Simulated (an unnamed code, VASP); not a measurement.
## Cross-check of TiTeSe between VASP and the unnamed code

Wanted: the spread between two codes on one cell, functional and k mesh. The cell is taken from a series of runs on this material, whose earlier steps may have relaxed, scaled, displaced or heated it; both programs get it as it stands.

Main program and level: unnamed code; plane waves, with VASP 6.6.1 beside it; PBEsol.

## (1) Set-up

The cell holds 3 atoms: 1 Ti, 1 Se and 1 Te. Cell: a = 3.499 Å, b = 3.499 Å, c = 30.000 Å, α = 90.0°, β = 90.0°, γ = 120.0°. Vacuum lies along c.

Coordinates:

```xyz
3
Lattice="3.4986 0.0000 0.0000 -1.7493 3.0299 0.0000 0.0000 0.0000 30.0000" Properties=species:S:1:pos:R:3
Ti    0.0000    0.0000   10.1047
Se    0.0000    2.0199   11.5721
Te    1.7493    1.0100    8.2232
```

## (2) VASP: zone-centre phonons, PBEsol

Second derivatives magnify differences that forces hide, and they need a tight electronic threshold.

Lines of VASP's logs that name or quote its potential files are left out.

Contents of INCAR:

```
SYSTEM = TiTeSe
PREC = Accurate
ENCUT = 500
EDIFF = 1E-08
NELM = 120
ISMEAR = 1
SIGMA = 0.2
LREAL = .FALSE.
ALGO = Normal
GGA = PS
NBANDS = 18
LASPH = .TRUE.
LORBIT = 11
LWAVE = .FALSE.
LCHARG = .FALSE.
ISIF = 2
IBRION = 8
GGA_COMPAT = .FALSE.
NELMDL = -8
KPAR = 2
```

Contents of POSCAR:

```
TiTeSe
1.0
    3.4986275500      0.0000000000      0.0000000000
   -1.7493137750      3.0299003366      0.0000000000
    0.0000000000      0.0000000000     30.0000000000
Ti Se Te
1 1 1
Direct
    0.0000000000      0.0000000000      0.3368220759
    0.3333333333      0.6666666667      0.3857364728
    0.6666666667      0.3333333333      0.2741081180
```

Contents of KPOINTS:

```
Automatic mesh
0
Gamma
15 15 1
0 0 0
```

The projector-augmented-wave data sets are Ti_sv, Se and Te (PBE family, release 64).

Launch:

```
$ mpirun -np 2 vasp_std
```

Numbers of over 12 decimals in the logs are rounded to 6 here.

Log:

```text
[banner, memory and clock lines left out]
running    2 mpi-ranks, on    1 nodes
 distrk:  each k-point on    1 cores,    2 groups
 distr:  one band on    1 cores,    1 groups

 POSCAR found type information on POSCAR TiSeTe
 POSCAR found :  3 types and       3 ions
|                                                                             |
|               ----> ADVICE to this user running VASP <----                  |
|                                                                             |
|     You enforced a specific xc type in the INCAR file but a different       |
|     [... a line on the potential file left out ...]
|     I HOPE YOU KNOW WHAT YOU ARE DOING!                                     |
|                                                                             |

 LDA part: xc-table for (Slater+PW92), standard interpolation
 POSCAR, INCAR and KPOINTS ok, starting setup
 FFT: planning ... GRIDC
 FFT: planning ... GRID_SOFT
 FFT: planning ... GRID
 WAVECAR not read
 entering main loop
       N       E                     dE             d eps       ncg     rms          rms(c)
DAV:   1     0.159945604061E+03    0.15995E+03   -0.10224E+04  1188   0.961E+02
DAV:   2     0.144977671645E+01   -0.15850E+03   -0.15559E+03  1254   0.234E+02
DAV:   3    -0.195658006650E+02   -0.21016E+02   -0.20893E+02  1758   0.777E+01
DAV:   4    -0.206438658364E+02   -0.10781E+01   -0.10736E+01  1330   0.173E+01
DAV:   5    -0.207467258891E+02   -0.10286E+00   -0.10282E+00  1540   0.422E+00
DAV:   6    -0.207476252179E+02   -0.89933E-03   -0.89924E-03  1352   0.522E-01
DAV:   7    -0.207476570275E+02   -0.31810E-04   -0.31809E-04  1552   0.825E-02
DAV:   8    -0.207476572662E+02   -0.23862E-06   -0.23856E-06  1318   0.827E-03    0.131E+01
DAV:   9    -0.199040458208E+02    0.84361E+00   -0.28790E+01  1170   0.400E+01    0.107E+01
DAV:  10    -0.188925226542E+02    0.10115E+01   -0.23719E+01  1318   0.334E+01    0.576E+00
DAV:  11    -0.184323502506E+02    0.46017E+00   -0.18269E+00  1124   0.105E+01    0.187E+00
DAV:  12    -0.184218835261E+02    0.10467E-01   -0.39660E-01  1408   0.422E+00    0.122E+00
DAV:  13    -0.184085085120E+02    0.13375E-01   -0.10649E-01  1234   0.269E+00    0.476E-01
DAV:  14    -0.184073020194E+02    0.12065E-02   -0.79806E-03  1122   0.766E-01    0.207E-01
[...]
DAV:  26    -0.184079537746E+02   -0.99410E-05   -0.42127E-07  1124   0.261E-03    0.767E-04
DAV:  27    -0.184079556730E+02   -0.18984E-05   -0.25228E-08  1192   0.767E-04    0.497E-04
DAV:  28    -0.184079573975E+02   -0.17246E-05   -0.22312E-08  1034   0.591E-04    0.342E-04
DAV:  29    -0.184079581390E+02   -0.74142E-06   -0.19420E-08  1070   0.825E-04    0.223E-04
DAV:  30    -0.184079582815E+02   -0.14252E-06   -0.63782E-10   928   0.270E-04    0.168E-04
DAV:  31    -0.184079583462E+02   -0.64698E-07    0.16651E-10   722   0.127E-04    0.677E-05
DAV:  32    -0.184079583850E+02   -0.38865E-07    0.31255E-10   796   0.806E-05    0.312E-05
DAV:  33    -0.184079583948E+02   -0.97716E-08    0.57569E-10   690   0.393E-05
   1 F= -.18407958E+02 E0= -.18408518E+02  d E =0.167965E-02
 Linear response reoptimize wavefunctions to high precision
DAV:   1    -0.184079583993E+02   -0.45166E-08    0.57608E-10   800   0.245E-05
DAV:   2    -0.184079583994E+02   -0.23647E-10    0.59791E-10   628   0.107E-05
 Linear response DOF=           6
 Linear response progress:
  Degree of freedom:   1/  6
       N       E                     dE             d eps       ncg     rms          rms(c)
RMM:   1    -0.725918653616E+00   -0.72592E+00    0.11646E+01  4068   0.135E+02
RMM:   2    -0.684362542662E+00    0.41556E-01   -0.42551E-01  7164   0.527E+00    0.210E-01
RMM:   3    -0.681800314443E+00    0.25622E-02   -0.25349E-02  8103   0.115E+00    0.104E-01
RMM:   4    -0.682037403314E+00   -0.23709E-03   -0.15421E-02 10051   0.531E-01    0.325E-02
[...]
first order change of Fermi-energy  -0.73722E-03
 force on displaced ion       1 direction 1 :  -5.984   0.001   0.000
 Linear response progress:
  Degree of freedom:   2/  6
       N       E                     dE             d eps       ncg     rms          rms(c)
RMM:   1    -0.788522290979E+00   -0.78852E+00    0.21714E+01   972   0.140E+02
RMM:   2    -0.738778197907E+00    0.49744E-01   -0.35784E-01  1681   0.479E+00    0.234E-01
RMM:   3    -0.736879445259E+00    0.18988E-02   -0.30349E-02  1883   0.113E+00    0.129E-01
RMM:   4    -0.737686992584E+00   -0.80755E-03   -0.18034E-02  1999   0.556E-01    0.109E-01
RMM:   5    -0.737994474347E+00   -0.30748E-03   -0.14349E-03  2013   0.252E-01    0.417E-02
RMM:   6    -0.738810649668E+00   -0.81618E-03   -0.54076E-04  2301   0.112E-01    0.137E-02
RMM:   7    -0.739117085255E+00   -0.30644E-03   -0.98370E-05  2365   0.498E-02    0.410E-03
RMM:   8    -0.739126379517E+00   -0.92943E-05   -0.25638E-05  2476   0.237E-02    0.290E-03
RMM:   9    -0.739100671115E+00    0.25708E-04   -0.90339E-06  2473   0.121E-02    0.216E-03
RMM:  10    -0.739139565901E+00   -0.38895E-04   -0.59656E-06  2295   0.684E-03    0.138E-03
RMM:  11    -0.739114811832E+00    0.24754E-04   -0.23926E-06  2280   0.440E-03    0.305E-04
RMM:  12    -0.739112004116E+00    0.28077E-05   -0.18492E-07  2495   0.262E-03    0.178E-04
[...]
RMM:  10    -0.762801694913E-01   -0.26974E-06    0.25068E-07 10848   0.112E-03    0.139E-04
RMM:  11    -0.762804806083E-01   -0.31112E-06   -0.38276E-08 10858   0.598E-04    0.398E-05
RMM:  12    -0.762804154921E-01    0.65116E-07    0.10129E-08 10963   0.324E-04    0.162E-05
RMM:  13    -0.762803990953E-01    0.16397E-07   -0.10646E-07 10946   0.180E-04    0.102E-05
RMM:  14    -0.762804101711E-01   -0.11076E-07   -0.56457E-08 10970   0.101E-04    0.815E-06
RMM:  15    -0.762804156362E-01   -0.54651E-08   -0.34416E-08 11061   0.587E-05    0.378E-06
 first order change of Fermi-energy   0.30356E-03
 force on displaced ion       2 direction 1 :  -5.060  -0.000   0.002
 Linear response progress:
  Degree of freedom:   4/  6
       N       E                     dE             d eps       ncg     rms          rms(c)
RMM:   1    -0.127920903554E+00   -0.12792E+00    0.29473E-02  2324   0.163E+00
RMM:   2    -0.123341136943E+00    0.45798E-02   -0.47496E-03  2006   0.363E-01    0.149E-01
RMM:   3    -0.123579770640E+00   -0.23863E-03   -0.13203E-03  1856   0.258E-01    0.151E-01
RMM:   4    -0.123397488202E+00    0.18228E-03   -0.50625E-04  1888   0.181E-01    0.637E-02
RMM:   5    -0.123537453814E+00   -0.13997E-03   -0.22958E-04  2248   0.744E-02    0.165E-02
RMM:   6    -0.123542373615E+00   -0.49198E-05   -0.56395E-05  2403   0.359E-02    0.136E-02
RMM:   7    -0.123523482121E+00    0.18891E-04   -0.11409E-05  2148   0.207E-02    0.297E-03
RMM:   8    -0.123522647861E+00    0.83426E-06   -0.38877E-06  2419   0.904E-03    0.126E-03
RMM:   9    -0.123523210264E+00   -0.56240E-06   -0.68427E-07  2444   0.397E-03    0.118E-03
RMM:  10    -0.123523528567E+00   -0.31830E-06    0.79904E-07  2235   0.291E-03    0.769E-04
RMM:  11    -0.123524078498E+00   -0.54993E-06    0.17323E-06  2413   0.148E-03    0.161E-04
RMM:  12    -0.123523969283E+00    0.10921E-06    0.14454E-07  2339   0.824E-04    0.195E-04
RMM:  13    -0.123523920842E+00    0.48442E-07    0.62886E-08  2436   0.443E-04    0.877E-05
RMM:  14    -0.123523907676E+00    0.13166E-07   -0.24874E-08  2492   0.228E-04    0.472E-05
RMM:  15    -0.123523896738E+00    0.10938E-07    0.85837E-08  2216   0.188E-04    0.329E-05
RMM:  16    -0.123523928111E+00   -0.31373E-07    0.16839E-07  2423   0.906E-05    0.279E-05
RMM:  17    -0.123523957288E+00   -0.29177E-07    0.39416E-08  2376   0.545E-05    0.240E-05
RMM:  18    -0.123523991453E+00   -0.34166E-07    0.45864E-08  2269   0.407E-05    0.790E-06
RMM:  19    -0.123524009863E+00   -0.18410E-07    0.39744E-08  2243   0.305E-05    0.120E-05
RMM:  20    -0.123524021664E+00   -0.11801E-07    0.14668E-08  2379   0.138E-05    0.825E-06
RMM:  21    -0.123524022565E+00   -0.90106E-09    0.24723E-09  2296   0.109E-05    0.153E-06
 first order change of Fermi-energy  -0.47671E+00
 force on displaced ion       2 direction 3 :   0.000  -0.000  -8.969
 Linear response progress:
  Degree of freedom:   5/  6
       N       E                     dE             d eps       ncg     rms          rms(c)
RMM:   1    -0.393705984641E-01   -0.39371E-01   -0.89350E-03  9686   0.934E-01
RMM:   2    -0.373512576299E-01    0.20193E-02   -0.34772E-03  8401   0.298E-01    0.688E-02
RMM:   3    -0.374967877600E-01   -0.14553E-03   -0.73572E-04  9496   0.111E-01    0.368E-02
RMM:   4    -0.375496566397E-01   -0.52869E-04   -0.13316E-04 10113   0.436E-02    0.264E-02
RMM:   5    -0.376344117464E-01   -0.84755E-04   -0.31872E-05  9084   0.278E-02    0.260E-03
RMM:   6    -0.376284806942E-01    0.59311E-05   -0.10067E-05  9880   0.121E-02    0.178E-03
RMM:   7    -0.376266374619E-01    0.18432E-05   -0.20193E-06  9820   0.621E-03    0.144E-03
RMM:   8    -0.376251826973E-01    0.14548E-05   -0.16667E-10  9877   0.317E-03    0.433E-04
RMM:   9    -0.376249092908E-01    0.27341E-06   -0.13734E-06 10792   0.153E-03    0.159E-04
RMM:  10    -0.376249583361E-01   -0.49045E-07    0.55620E-07 10942   0.693E-04    0.769E-05
RMM:  11    -0.376250590881E-01   -0.10075E-06   -0.11873E-08 10828   0.365E-04    0.251E-05
RMM:  12    -0.376250723581E-01   -0.13270E-07    0.27277E-07 10892   0.194E-04    0.126E-05
RMM:  13    -0.376250966153E-01   -0.24257E-07   -0.45222E-08 11006   0.107E-04    0.422E-06
RMM:  14    -0.376251024849E-01   -0.58697E-08    0.84088E-08 10922   0.578E-05    0.138E-06
 first order change of Fermi-energy   0.30755E-03
 force on displaced ion       3 direction 1 :  -2.757   0.001  -0.001
 Linear response progress:
  Degree of freedom:   6/  6
       N       E                     dE             d eps       ncg     rms          rms(c)
RMM:   1    -0.893927099143E-01   -0.89393E-01    0.26033E-02  2265   0.126E+00
RMM:   2    -0.872053197210E-01    0.21874E-02   -0.51048E-03  2029   0.357E-01    0.123E-01
RMM:   3    -0.873563418468E-01   -0.15102E-03   -0.10489E-03  1960   0.200E-01    0.107E-01
RMM:   4    -0.873263846621E-01    0.29957E-04   -0.38893E-04  1994   0.144E-01    0.614E-02
RMM:   5    -0.873432758401E-01   -0.16891E-04   -0.13014E-04  2048   0.707E-02    0.469E-02
RMM:   6    -0.873957696610E-01   -0.52494E-04   -0.59033E-05  2046   0.565E-02    0.117E-02
RMM:   7    -0.873944631310E-01    0.13065E-05   -0.23983E-05  2358   0.270E-02    0.657E-03
RMM:   8    -0.873945124064E-01   -0.49275E-07   -0.97222E-06  2424   0.140E-02    0.233E-03
RMM:   9    -0.873954423627E-01   -0.92996E-06   -0.74549E-06  2454   0.584E-03    0.273E-03
RMM:  10    -0.873948317485E-01    0.61061E-06   -0.29324E-06  2477   0.304E-03    0.426E-03
RMM:  11    -0.873971124928E-01   -0.22807E-05   -0.16774E-06  2185   0.280E-03    0.116E-03
RMM:  12    -0.873986421851E-01   -0.15297E-05   -0.71771E-07  2192   0.177E-03    0.669E-04
RMM:  13    -0.873993218468E-01   -0.67966E-06    0.16483E-08  2376   0.653E-04    0.664E-04
RMM:  14    -0.873998210482E-01   -0.49920E-06   -0.34464E-07  2272   0.410E-04    0.278E-04
RMM:  15    -0.873999695706E-01   -0.14852E-06   -0.66271E-07  2300   0.314E-04    0.781E-05
RMM:  16    -0.874001613816E-01   -0.19181E-06   -0.29715E-07  2270   0.186E-04    0.587E-05
RMM:  17    -0.874004563325E-01   -0.29495E-06   -0.36633E-07  2236   0.144E-04    0.192E-05
RMM:  18    -0.874004646153E-01   -0.82828E-08   -0.29700E-07  2426   0.662E-05    0.264E-05
RMM:  19    -0.874004825289E-01   -0.17914E-07   -0.83601E-08  2385   0.425E-05    0.553E-06
RMM:  20    -0.874004810788E-01    0.14501E-08   -0.65070E-08  2225   0.323E-05    0.531E-06
 first order change of Fermi-energy  -0.85393E+00
 force on displaced ion       3 direction 3 :  -0.000  -0.000  -8.540
 Linear response finished
```

Hardware: 2 MPI ranks of AMD EPYC 9R45 (Zen 5), shared host.

OUTCAR, selected parts (step 2):

```text
ion  position               nearest neighbor table
   1  0.000  0.000  0.337-   2 2.50   2 2.50   2 2.50   3 2.76   3 2.76   3 2.76
   2  0.333  0.667  0.386-   1 2.50   1 2.50   1 2.50
   3  0.667  0.333  0.274-   1 2.76   1 2.76   1 2.76

  LATTYP: Found a hexagonal cell.
 ALAT       =     3.4986275500
 C/A-ratio  =     8.5747909920

 Subroutine GETGRP returns: Found  6 space group operations
 (whereof  6 operations were pure point group operations)

The static configuration has the point symmetry C_3v.

 Found     27 irreducible k-points:

   k-points           NKPTS =     27   k-points in BZ     NKDIM =     27   number of bands    NBANDS=     18

   dimension x,y,z NGX =    28 NGY =   28 NGZ =  224
   dimension x,y,z NGXF=    56 NGYF=   56 NGZF=  448

   ENCUT  =  500.0 eV  36.75 Ry    6.06 a.u.   6.38  6.38 54.70*2*pi/ulx,y,z

   NELECT =      24.0000    total number of electrons

 k-points in reciprocal lattice and weights: Automatic mesh
   0.00000000  0.00000000  0.00000000       0.004
   0.06666667 -0.00000000  0.00000000       0.027
   0.13333333  0.00000000  0.00000000       0.027
   0.20000000  0.00000000  0.00000000       0.027
   0.26666667  0.00000000  0.00000000       0.027
   0.33333333 -0.00000000  0.00000000       0.027
   0.40000000 -0.00000000  0.00000000       0.027
   0.46666667  0.00000000  0.00000000       0.027
   0.06666667  0.06666667  0.00000000       0.027
[...]
0.33333333  0.26666667  0.00000000       0.053
   0.33333333  0.33333333  0.00000000       0.009

 average (electrostatic) potential at core
       1 -83.5671       2 -60.3864       3 -96.3994

  Total        1.0333105      1.0333105      0.0735025      0.0000000      0.0000000      0.0000000
  in kB        5.2058798      5.2058798      0.3703098      0.0000000      0.0000000      0.0000000
  external PRESSURE =       3.5940231 kB  Pullay stress =       0.0000000 kB

  energy-cutoff  :      500.00
  volume of cell :      318.01
      direct lattice vectors                 reciprocal lattice vectors
     3.498627550  0.000000000  0.000000000     0.285826366  0.165021930  0.000000000
    -1.749313775  3.029900337  0.000000000     0.000000000  0.330043859  0.000000000
     0.000000000  0.000000000 30.000000000     0.000000000  0.000000000  0.033333333

 POSITION                                       TOTAL-FORCE (eV/Angst)
 -----------------------------------------------------------------------------------
      0.00000      0.00000     10.10466        -0.000000      0.000000     -0.003842
     -0.00000      2.01993     11.57209         0.000000     -0.000000      0.027547
      1.74931      1.00997      8.22324         0.000000      0.000000     -0.023705
 -----------------------------------------------------------------------------------
    total drift:                                0.000000      0.000000     -0.000405

 Eigenvectors and eigenvalues of the dynamical matrix
 ----------------------------------------------------

   1 f  =    9.909327 THz    62.262136 2PiTHz  330.539558 cm-1    40.981664 meV
             X         Y         Z           dx          dy          dz
      0.000000  0.000000 10.104662    -0.000000    0.000000    0.889959
     -0.000000  2.019934 11.572094    -0.000000    0.000000   -0.387105
      1.749314  1.009967  8.223244     0.000000   -0.000000   -0.241087

   2 f  =    6.444410 THz    40.491425 2PiTHz  214.962395 cm-1    26.651928 meV
             X         Y         Z           dx          dy          dz
      0.000000  0.000000 10.104662    -0.843372    0.000001   -0.000000
     -0.000000  2.019934 11.572094     0.527814   -0.000000    0.000000
      1.749314  1.009967  8.223244     0.100677   -0.000000   -0.000000

   3 f  =    6.444410 THz    40.491425 2PiTHz  214.962395 cm-1    26.651928 meV
             X         Y         Z           dx          dy          dz
      0.000000  0.000000 10.104662    -0.000001   -0.843372    0.000000
     -0.000000  2.019934 11.572094     0.000000    0.527814   -0.000000
      1.749314  1.009967  8.223244     0.000000    0.100677    0.000000

   4 f  =    4.916091 THz    30.888713 2PiTHz  163.983157 cm-1    20.331311 meV
             X         Y         Z           dx          dy          dz
      0.000000  0.000000 10.104662    -0.000000    0.000000   -0.139738
     -0.000000  2.019934 11.572094    -0.000000    0.000000   -0.734699
      1.749314  1.009967  8.223244     0.000000   -0.000000    0.663846

   5 f  =    3.155886 THz    19.829015 2PiTHz  105.269019 cm-1    13.051689 meV
             X         Y         Z           dx          dy          dz
      0.000000  0.000000 10.104662     0.317839   -0.000004    0.000000
     -0.000000  2.019934 11.572094     0.641105   -0.000008    0.000000
      1.749314  1.009967  8.223244    -0.698543    0.000008    0.000000

   6 f  =    3.155886 THz    19.829015 2PiTHz  105.269019 cm-1    13.051689 meV
             X         Y         Z           dx          dy          dz
      0.000000  0.000000 10.104662     0.000004    0.317839   -0.000000
     -0.000000  2.019934 11.572094     0.000008    0.641105    0.000000
      1.749314  1.009967  8.223244    -0.000008   -0.698543   -0.000000

   7 f/i=    0.003286 THz     0.020645 2PiTHz    0.109600 cm-1     0.013589 meV
             X         Y         Z           dx          dy          dz
      0.000000  0.000000 10.104662    -0.000000    0.000000    0.434104
     -0.000000  2.019934 11.572094    -0.000000    0.000000    0.557106
      1.749314  1.009967  8.223244    -0.000000    0.000000    0.707945

   8 f/i=    0.003543 THz     0.022262 2PiTHz    0.118183 cm-1     0.014653 meV
             X         Y         Z           dx          dy          dz
      0.000000  0.000000 10.104662    -0.420407    0.104687   -0.000000
     -0.000000  2.019934 11.572094    -0.540623    0.134623   -0.000000
      1.749314  1.009967  8.223244    -0.687457    0.171186   -0.000000

   9 f/i=    0.003543 THz     0.022262 2PiTHz    0.118183 cm-1     0.014653 meV
             X         Y         Z           dx          dy          dz
      0.000000  0.000000 10.104662     0.104687    0.420407   -0.000000
     -0.000000  2.019934 11.572094     0.134623    0.540623   -0.000000
      1.749314  1.009967  8.223244     0.171186    0.687457   -0.000000

 ELASTIC MODULI CONTR FROM IONIC RELAXATION (kBar)
 Direction    XX          YY          ZZ          XY          YZ          ZX
 --------------------------------------------------------------------------------
 XX         -83.3485    -56.0803   -134.7360     -0.0000     40.6644      0.0000
 YY         -56.0803    -83.3485   -134.7360     -0.0000    -40.6644      0.0000
 ZZ        -134.7360   -134.7360   -278.2825     -0.0000     -0.0000      0.0000
 XY          -0.0000     -0.0000     -0.0000    -13.6341      0.0000     36.8591
 YZ          40.6644    -40.6644     -0.0000      0.0000   -129.9984     -0.0000
 ZX           0.0000      0.0000      0.0000     36.8591     -0.0000   -103.5443
 --------------------------------------------------------------------------------
```

(Part 1 of 2 ends here.)

[Lines on the potential files, build, host, timing and source positions are cut from VASP's logs without a mark.]

[Logs are printed without paths, hosts, clocks, repeated set-up lines and the standing remarks that a program may print on its own settings, such as how far it seeks lower states.]

[Hosts, paths, dates, database ids (printed as entryN), source tags and the programs' standing remarks are cut or masked in the printed files.]

[VASP runs that did not converge can be left out without a line of their own.]
